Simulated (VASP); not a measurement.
```
CELL_PARAMETERS angstrom
      1.59066    -2.82055     0.00000
      1.59066     2.82055     0.00000
      0.00000     0.00000     5.19930
ATOMIC_POSITIONS crystal
  Mg 0.33333 0.66667 0.25000
  Mg 0.68139 0.34805 0.75000
```

The base run (VASP): PBE GGA, plane waves, VASP's PBE PAW potentials (set 64). Numerical set-up: 400 eV cut-off, 12×12×7 Γ-centred mesh, first-order Methfessel-Paxton smearing of 0.10 eV, potentials Mg.

One setting is varied; ΔE counts from the base run. The base run took about 20 core-seconds. Costs are core time on shared hosts, one run each; read them as rough ratios.

Pressures at a finite cut-off, here 400 eV, hold a Pulay part, which wasn't tested here.

```csv
setting,cost over the base run,electronic steps,ΔE (meV/atom),pressure (GPa)
base run,reference,10,0.0,-0.71
SYMPREC = 1E-3,within a factor of 2,10,0.0,-0.71
ISYM = 1,within a factor of 2,10,0.0,-0.71
ISYM = 0,within a factor of 2,10,0.0,-0.71
ISYM = -1,(withheld),10,0.0,-0.71
```

Complete the blanks.

- ISYM = -1, cost over the base run: about 4 times

Left out are runs that failed, have no time on record or changed the cell.

The compound is Mg in the hcp structure. The cell was not relaxed at this level, it is distorted from the ideal structure.
